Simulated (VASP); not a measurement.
Method: G0W0 on PBE orbitals, VASP's PBE PAW potentials (set 64) (plane waves; VASP 6.6.1).

VASP input:

**INCAR**
```
ALGO = EVGW0
ENCUT = 500
ENCUTGW = 170
GGA = PE
ISMEAR = 0
LASPH = .TRUE.
LCHARG = .FALSE.
LREAL = .FALSE.
LSPECTRALGW = .TRUE.
LWAVE = .FALSE.
NBANDS = 220
NBANDSGW = 28
NELMGW = 1
NOMEGA = 64
PREC = Normal
SIGMA = 0.01
SYSTEM = BaTiO3
```

KPOINTS:
```
Automatic
0
gamma
4 4 4
0 0 0
```

File POSCAR:
```
BaTiO3
4.0338050
  0.7060963532   0.4076649714   0.5789967537
 -0.7060963532   0.4076649714   0.5789967537
  0.0000000000  -0.8153299428   0.5789967537
Ba Ti O
1 1 3
Cart
 -0.0000000000   0.0000000000   0.0002431786
  0.0000000000   0.0000000000   0.8916492107
 -0.3465309073   0.2000697380   1.1334556249
 -0.0000000000  -0.4001394760   1.1334556249
  0.3465309073   0.2000697380   1.1334556249
```

POTCAR, in this order: Ba_sv_GW Ti_sv_GW O_GW_new (PBE.64 set). Program: vasp_std. Read from the step before: WAVECAR, WAVEDER.

Output

OUTCAR:
```
 ion  position               nearest neighbor table
   1  0.000  0.000  0.000-
   2  0.513  0.513  0.513-   3 1.89   5 1.89   4 1.89   3 2.16   5 2.16   4 2.16
   3  0.489  0.980  0.489-   2 1.89   2 2.16
   4  0.489  0.489  0.980-   2 1.89   2 2.16
   5  0.980  0.489  0.489-   2 1.89   2 2.16
  LATTYP: Found a trigonal (rhomboedric) cell.
 ALAT       =     4.0338053155
 COS(alpha) =     0.0028557827
 Subroutine PRICEL returns:
 Original cell was already a primitive cell.
 Subroutine GETGRP returns: Found  6 space group operations
The static configuration has the point symmetry C_3v.
The dynamic configuration has the point symmetry C_3v.
 Subroutine INISYM returns: Found  6 space group operations
 Subroutine IBZKPT returns following result:
 Found     13 irreducible k-points:

 Following reciprocal coordinates:
            Coordinates               Weight
  0.000000  0.000000  0.000000      1.000000
  0.250000 -0.000000  0.000000      6.000000
  0.500000 -0.000000  0.000000      3.000000
  0.250000  0.250000  0.000000      6.000000
  0.500000  0.250000 -0.000000     12.000000
 -0.250000  0.250000  0.000000      6.000000
  0.500000  0.500000  0.000000      3.000000
  0.250000  0.250000  0.250000      2.000000
  0.500000  0.250000  0.250000      6.000000
 -0.250000  0.250000  0.250000      6.000000
  0.500000  0.500000  0.250000      6.000000
 -0.250000  0.500000  0.250000      6.000000
  0.500000  0.500000  0.500000      1.000000
 Subroutine IBZKPT_HF returns following result:
   k-points           NKPTS =     13   k-points in BZ     NKDIM =     64   number of bands    NBANDS=    220
   number of dos      NEDOS =    301   number of ions     NIONS =      5
   total plane-waves  NPLWV =  13824
   dimension x,y,z NGX =    24 NGY =   24 NGZ =   24
   dimension x,y,z NGXF=    48 NGYF=   48 NGZF=   48
   ions per type =               1   1   3
   PREC   = normal    normal or accurate (medium, high low for compatibility)
   ISTART =      1    job   : 0-new  1-cont  2-samecut
   ICHARG =      0    charge: 1-file 2-atom 10-const
   ISPIN  =      1    spin polarized calculation?
   LNONCOLLINEAR =      F non collinear calculations
   LSORBIT =      F    spin-orbit coupling
   INIWAV =      1    electr: 0-lowe 1-rand  2-diag
   ENCUT  =  500.0 eV  36.75 Ry    6.06 a.u.   7.35  7.35  7.35*2*pi/ulx,y,z
   NELM   =     60;   NELMIN=  2; NELMDL=  0     # of ELM steps
   EDIFF  = 0.1E-03   stopping-criterion for ELM
   LREAL  =      F    real-space projection
   NLSPLINE    = F    spline interpolate recip. space projectors
   LMAXMIX     =    2 max onsite mixed and CHGCAR
   VOSKOWN=      0    Vosko Wilk Nusair interpolation
   EDIFFG = 0.1E-02   stopping-criterion for IOM
   NSW    =      0    number of steps for IOM
   NBLOCK =      1;   KBLOCK =      1    inner block; outer block
   IBRION =     -1    ionic relax: 0-MD 1-quasi-New 2-CG
   NFREE  =      0    steps in history (QN), initial steepest desc. (CG)
   ISIF   =      0    stress and relaxation
   ISYM   =      3    0-nonsym 1-usesym 2-fastsym
   TEIN   =    0.0    initial temperature
   TEBEG  =    0.0;   TEEND  =   0.0 temperature during run
   SMASS  =  -3.00    Nose mass-parameter (am)
   PSTRESS=    0.0 pullay stress
   NELECT =      40.0000    total number of electrons
   EFERMI =   0.00;   METHOD = LEGACY
   ISMEAR =     0;   SIGMA  =   0.01  broadening in eV -4-tet -1-fermi 0-gaus
   IALGO  =     38    algorithm
   LDIAG  =      T    sub-space diagonalisation (order eigenvalues)
   IMIX   =      4    mixing-type and parameters
     AMIX     =   0.40;   BMIX     =  1.00
     AMIX_MAG =   1.60;   BMIX_MAG =  1.00
     AMIN     =   0.10
   GGA     = PE    functional components
...
```

**OSZICAR**
```
energies w=
    0.000    0.000    1.005    0.000    2.007    0.000    3.005    0.000
    3.997    0.000    4.979    0.000    5.953    0.000    6.914    0.000
    7.864    0.000    8.801    0.000    9.725    0.000   10.637    0.000
   11.536    0.000   12.422    0.000   13.298    0.000   14.163    0.000
   15.020    0.000   15.869    0.000   16.711    0.000   17.548    0.000
   18.383    0.000   19.216    0.000   20.049    0.000   20.885    0.000
   21.725    0.000   22.572    0.000   23.427    0.000   24.294    0.000
   25.175    0.000   26.073    0.000   26.991    0.000   27.932    0.000
   28.900    0.000   29.899    0.000   30.934    0.000   32.010    0.000
   33.133    0.000   34.308    0.000   35.544    0.000   36.849    0.000
   38.233    0.000   39.708    0.000   41.286    0.000   42.984    0.000
   44.820    0.000   46.818    0.000   49.004    0.000   51.411    0.000
   54.082    0.000   57.067    0.000   60.432    0.000   64.257    0.000
   68.654    0.000   73.763    0.000   79.779    0.000   86.970    0.000
   95.720    0.000  106.595    0.000  120.470    0.000  138.769    0.000
  163.978    0.000  200.858    0.000  259.835    0.000  368.970    0.000
NQ=   1    0.0000    0.0000    0.0000,
 performed        672000 updates of chi_q(r,r)
NQ=   2    0.2500   -0.0000    0.0000,
 performed       1763000 updates of chi_q(r,r)
NQ=   3    0.5000   -0.0000    0.0000,
 performed       2644000 updates of chi_q(r,r)
NQ=   4    0.2500    0.2500    0.0000,
 performed       3735000 updates of chi_q(r,r)
NQ=   5    0.5000    0.2500   -0.0000,
 performed       5035000 updates of chi_q(r,r)
NQ=   6   -0.2500    0.2500    0.0000,
 performed       6212000 updates of chi_q(r,r)
NQ=   7    0.5000    0.5000    0.0000,
 performed       7093000 updates of chi_q(r,r)
NQ=   8    0.2500    0.2500    0.2500,
 performed       7851000 updates of chi_q(r,r)
NQ=   9    0.5000    0.2500    0.2500,
 performed       8942000 updates of chi_q(r,r)
NQ=  10   -0.2500    0.2500    0.2500,
 performed      10033000 updates of chi_q(r,r)
NQ=  11    0.5000    0.5000    0.2500,
 performed      11124000 updates of chi_q(r,r)
NQ=  12   -0.2500    0.5000    0.2500,
 performed      12350000 updates of chi_q(r,r)
NQ=  13    0.5000    0.5000    0.5000,
 performed      13022000 updates of chi_q(r,r)
 resolving degeneracies of screened two electron integrals
```

File OUTCAR:
```


 k-point   1 :       0.0000    0.0000    0.0000
  band No.  KS-energies  QP-energies   sigma(KS)   V_xc(KS)     V^pw_x(r,r')   Z            occupation Imag(sigma)

      1     -50.6256     -51.3789     -26.2767     -24.9729     -41.6836       0.5778       2.0000       1.6389
      2     -26.8785     -27.6708     -25.3554     -24.1199     -34.6263       0.6413       2.0000       0.9130
      3     -26.8785     -27.6708     -25.3554     -24.1199     -34.6263       0.6413       2.0000       0.9130
      4     -26.8785     -27.6708     -25.3554     -24.1199     -34.6263       0.6413       2.0000       0.9130
      5     -19.0265     -20.1068     -16.7038     -15.1312     -24.5319       0.6870       2.0000       1.5014
      6     -11.0618     -12.1926     -20.9704     -19.2256     -30.6332       0.6481       2.0000       1.2968
      7     -10.3990     -11.5526     -21.7042     -19.9409     -31.3018       0.6542       2.0000       1.2903
      8     -10.3990     -11.5526     -21.7042     -19.9409     -31.3018       0.6542       2.0000       1.2903
      9      -4.2077      -5.7921     -16.0230     -13.9924     -19.3900       0.7802       2.0000       0.3743
     10      -4.2077      -5.7921     -16.0230     -13.9924     -19.3900       0.7802       2.0000       0.3743
     11      -4.2077      -5.7921     -16.0230     -13.9924     -19.3900       0.7802       2.0000       0.3743
     12       3.4763       2.8569     -19.2517     -18.3927     -23.8037       0.7210       2.0000       0.3467
     13       3.4763       2.8569     -19.2517     -18.3927     -23.8037       0.7210       2.0000       0.3467
     14       3.4815       2.8618     -19.2298     -18.3710     -23.7589       0.7216       2.0000       0.3430
     15       4.3761       3.8987     -19.0637     -18.3909     -23.4499       0.7095       2.0000       0.3389
     16       4.3761       3.8987     -19.0637     -18.3909     -23.4499       0.7095       2.0000       0.3389
     17       4.6176       4.1189     -19.1810     -18.4787     -23.7343       0.7102       2.0000       0.3286
     18       5.1531       4.7874     -19.9809     -19.4765     -23.7094       0.7248       2.0000       0.2548
     19       5.2791       4.9006     -20.3780     -19.8568     -24.4100       0.7260       2.0000       0.2608
     20       5.2791       4.9006     -20.3780     -19.8568     -24.4100       0.7260       2.0000       0.2608
     21       8.0560       9.3728     -16.7123     -18.5197     -11.1755       0.7286       0.0000      -0.2592
     22       8.0560       9.3728     -16.7123     -18.5197     -11.1755       0.7286       0.0000      -0.2592
     23       8.1989       9.4851     -16.9727     -18.7445     -11.6201       0.7259       0.0000      -0.2583
     24      10.0721      11.7171     -19.2127     -21.5043     -13.3858       0.7179       0.0000      -0.2906
     25      10.0721      11.7171     -19.2127     -21.5043     -13.3858       0.7179       0.0000      -0.2906
     26      10.8299      11.3725      -9.2905      -9.9509      -5.1206       0.8215       0.0000      -0.1682
     27      10.8299      11.3725      -9.2905      -9.9509      -5.1206       0.8215       0.0000      -0.1682
     28      12.8678      13.5609     -10.8720     -11.7285      -6.4330       0.8093       0.0000      -0.1946

 k-point   2 :       0.2500   -0.0000    0.0000
  band No.  KS-energies  QP-energies   sigma(KS)   V_xc(KS)     V^pw_x(r,r')   Z            occupation Imag(sigma)

      1     -50.6250     -51.3799     -26.2752     -24.9734     -41.6841       0.5799       2.0000       1.6390
      2     -26.9024     -27.6681     -25.2959     -24.0832     -34.6109       0.6314       2.0000       0.9247
      3     -26.8774     -27.6706     -25.3553     -24.1215     -34.6249       0.6430       2.0000       0.9111
      4     -26.8774     -27.6706     -25.3553     -24.1215     -34.6249       0.6430       2.0000       0.9111
      5     -18.9739     -20.0555     -16.7327     -15.1619     -24.5143       0.6886       2.0000       1.4753
      6     -11.1191     -12.2592     -20.8015     -19.0391     -30.4274       0.6469       2.0000       1.3002
      7     -10.3828     -11.5382     -21.7324     -19.9699     -31.3286       0.6555       2.0000       1.2865
      8     -10.3236     -11.5135     -21.7451     -19.9483     -31.2207       0.6622       2.0000       1.2493
      9      -4.1342      -5.7170     -16.0312     -14.0073     -19.3332       0.7821       2.0000       0.3518
     10      -4.1318      -5.7149     -16.0348     -14.0115     -19.3303       0.7824       2.0000       0.3491
     11      -4.0228      -5.5742     -16.3403     -14.3601     -19.7018       0.7835       2.0000       0.3377
     12       2.6375       2.1050     -19.2686     -18.5223     -23.8107       0.7135       2.0000       0.3869
     13       3.3127       2.6849     -18.8250     -17.9503     -23.4168       0.7177       2.0000       0.3713
     14       3.3287       2.7022     -18.8288     -17.9563     -23.4195       0.7181       2.0000       0.3715
     15       3.9359       3.4345     -18.4492     -17.7438     -22.6858       0.7108       2.0000       0.3618
     16       3.9592       3.4713     -18.6323     -17.9460     -22.8719       0.7109       2.0000       0.3597
     17       4.2990       3.7791     -18.4912     -17.7616     -22.8980       0.7126       2.0000       0.3421
     18       4.4830       4.0033     -19.2006     -18.5310     -23.5320       0.7163       2.0000       0.3236
     19       5.0285       4.6364     -19.9966     -19.4544     -23.9267       0.7231       2.0000       0.2650
     20       5.0594       4.6558     -20.3097     -19.7518     -24.4569       0.7233       2.0000       0.2711
     21       8.1353       9.4620     -16.9160     -18.7430     -11.3405       0.7261       0.0000      -0.2645
     22       8.7079      10.0762     -17.6912     -19.6123     -11.9217       0.7122       0.0000      -0.2966
     23       8.7952      10.1578     -17.7016     -19.6164     -11.9456       0.7116       0.0000      -0.2989
     24      10.0646      11.7092     -19.1951     -21.4860     -13.3483       0.7179       0.0000      -0.2923
     25      11.0974      12.6573     -19.3279     -21.5376     -13.2916       0.7059       0.0000      -0.3487
     26      11.7574      12.4605     -10.5981     -11.4690      -6.4661       0.8074       0.0000      -0.1848
     27      11.8486      12.5136      -9.6069     -10.4243      -5.2862       0.8136       0.0000      -0.1840
     28      14.0901      15.0018     -10.6393     -11.7804      -5.8154       0.7989       0.0000      -0.2560

 k-point   3 :       0.5000   -0.0000    0.0000
  band No.  KS-energies  QP-energies   sigma(KS)   V_xc(KS)     V^pw_x(r,r')   Z            occupation Imag(sigma)

      1     -50.6244     -51.3790     -26.2736     -24.9740     -41.6846       0.5806       2.0000       1.6391
      2     -26.9262     -27.6690     -25.2372     -24.0472     -34.5963       0.6242       2.0000       0.9355
      3     -26.8764     -27.6697     -25.3557     -24.1232     -34.6240       0.6436       2.0000       0.9098
      4     -26.8764     -27.6697     -25.3557     -24.1232     -34.6240       0.6436       2.0000       0.9098
      5     -18.9199     -20.0020     -16.7623     -15.1935     -24.4954       0.6897       2.0000       1.4485
      6     -11.2535     -12.3975     -20.5506     -18.7791     -30.1682       0.6458       2.0000       1.3134
      7     -10.3668     -11.5223     -21.7607     -19.9993     -31.3560       0.6560       2.0000       1.2828
      8     -10.1497     -11.3797     -21.9238     -20.0939     -31.2678       0.6722       2.0000       1.2011
      9      -4.0575      -5.6382     -16.0407     -14.0242     -19.2693       0.7838       2.0000       0.3262
     10      -4.0516      -5.6331     -16.0450     -14.0293     -19.2644       0.7846       2.0000       0.3225
     11      -3.8418      -5.3608     -16.6215     -14.6869     -19.9516       0.7851       2.0000       0.2970
     12       1.8694       1.3896     -19.1995     -18.5220     -23.9163       0.7082       2.0000       0.4485
     13       3.0603       2.4208     -18.3005     -17.4045     -22.9934       0.7137       2.0000       0.4149
     14       3.0738       2.4384     -18.3143     -17.4256     -23.0060       0.7150       2.0000       0.4181
     15       3.6299       3.0918     -18.3500     -17.5932     -22.8091       0.7111       2.0000       0.4015
     16       3.6730       3.1365     -18.0480     -17.2964     -22.2855       0.7137       2.0000       0.3836
     17       4.0378       3.5150     -18.1686     -17.4362     -22.4350       0.7137       2.0000       0.3532
     18       4.1035       3.5986     -18.5227     -17.8146     -22.8510       0.7130       2.0000       0.3528
     19       4.7423       4.3207     -20.0420     -19.4587     -24.0857       0.7227       2.0000       0.2771
     20       4.8662       4.4303     -20.3297     -19.7279     -24.6210       0.7242       2.0000       0.2810
     21       8.1968       9.5512     -17.0884     -18.9645     -11.3807       0.7219       0.0000      -0.2734
     22       9.3887      10.8170     -18.5752     -20.6210     -12.4039       0.6982       0.0000      -0.3592
     23       9.4882      10.9241     -18.6350     -20.6941     -12.4354       0.6974       0.0000      -0.3636
     24      10.0366      11.6811     -19.1515     -21.4378     -13.3043       0.7193       0.0000      -0.2909
     25      11.6805      13.1910     -19.1168     -21.2575     -12.9274       0.7056       0.0000      -0.3782
     26      12.7744      13.6169     -11.8600     -12.9234      -7.6781       0.7923       0.0000      -0.2139
     27      13.2578      14.0667     -10.7214     -11.7303      -6.2749       0.8017       0.0000      -0.2133
     28      13.9450      14.8095     -10.1046     -11.1753      -5.5073       0.8074       0.0000      -0.2081

 k-point   4 :       0.2500    0.2500    0.0000
  band No.  KS-energies  QP-energies   sigma(KS)   V_xc(KS)     V^pw_x(r,r')   Z            occupation Imag(sigma)

      1     -50.6244     -51.3837     -26.2735     -24.9739     -41.6846       0.5843       2.0000       1.6391
      2     -26.9011     -27.6671     -25.2970     -24.0861     -34.6105       0.6326       2.0000       0.9224
      3     -26.9011     -27.6671     -25.2970     -24.0861     -34.6105       0.6326       2.0000       0.9224
      4     -26.8763     -27.6712     -25.3551     -24.1231     -34.6232       0.6452       2.0000       0.9092
      5     -18.9306     -20.0120     -16.7535     -15.1840     -24.5006       0.6891       2.0000       1.4573
      6     -11.0160     -12.1736     -20.8941     -19.1127     -30.4730       0.6498       2.0000       1.2877
      7     -10.3807     -11.5707     -21.6152     -19.8065     -31.0478       0.6579       2.0000       1.2433
      8     -10.3232     -11.5044     -21.7830     -19.9992     -31.3092       0.6621       2.0000       1.2601
      9      -4.2317      -5.8009     -16.1660     -14.1537     -19.5996       0.7798       2.0000       0.3732
...
```
(Selected blocks of OUTCAR.)

The mesh is coarse and the basis finite, so the quasiparticle values are not converged.

The structure comes from a computed database's BaTiO3 entry (R3m); how it stands against other phases isn't given here. The cell was not relaxed at this level.
